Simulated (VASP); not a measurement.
Consider the following.

```
CELL_PARAMETERS angstrom
      1.56509    -2.71082     0.00000
      1.56509     2.71082     0.00000
      0.00000     0.00000     5.01173
ATOMIC_POSITIONS crystal
  Al 0.66667 0.33333 0.50005
  Al 0.33333 0.66667 0.00005
  N  0.66667 0.33333 0.88195
  N  0.33333 0.66667 0.38195
```

All values below come from PBE GGA, VASP's PBE PAW potentials (set 64) (plane waves; VASP). Run with 600 eV cut-off, 12×12×6 Γ-centred mesh, Gaussian smearing of 0.050 eV, potentials Al N.

Each row applies one change to this cell, which was relaxed at other settings and keeps the small stress of the first row; at a fixed cut-off the stress holds a Pulay part, so it need not integrate to ΔE exactly. Stress is in GPa, positive when the cell is compressed; gaps are those on the k-mesh, and 0.00 means metallic.

```csv
change,ΔE (meV/atom),σxx,σyy,σzz,"largest shear component, with its sign (GPa)",gap (eV)
none,0.0,-0.25,-0.25,0.04,0.00,4.05
shear strain γ_yz = +0.5 % with the ions relaxed,0.1,-0.28,-0.29,0.09,-0.56,4.05
shear strain γ_yz = -0.5 % with the ions relaxed,0.1,-0.28,-0.29,0.09,0.56,4.05
shear strain γ_yz = +1.0 % with the ions relaxed,0.4,-0.28,-0.30,0.10,-1.12,4.04
shear strain γ_yz = -1.0 % with the ions relaxed,0.4,-0.28,-0.30,0.10,1.12,4.04
shear strain γ_yz = +1.5 % with the ions relaxed,0.8,-0.27,-0.32,0.12,-1.69,4.04
shear strain γ_yz = -1.5 % with the ions relaxed,0.8,-0.27,-0.32,0.12,1.69,4.04
shear strain γ_yz = +2.0 % with the ions relaxed,1.5,-0.25,-0.35,0.15,-2.25,4.03
shear strain γ_yz = -2.0 % with the ions relaxed,1.5,-0.25,-0.35,0.15,2.25,4.03
shear strain γ_yz = +2.5 % with the ions relaxed,2.3,-0.24,-0.39,0.18,-2.81,4.02
shear strain γ_yz = -2.5 % with the ions relaxed,2.3,-0.24,-0.39,0.18,2.81,4.02
shear strain γ_yz = +3.0 % with the ions relaxed,3.4,-0.26,-0.41,0.24,-3.37,4.00
shear strain γ_yz = -3.0 % with the ions relaxed,3.4,-0.26,-0.41,0.24,3.37,4.00
```

Failed runs are left out, and for metals the shear rows, which the mesh's noise covers.

The compound is AlN in the wurtzite structure.
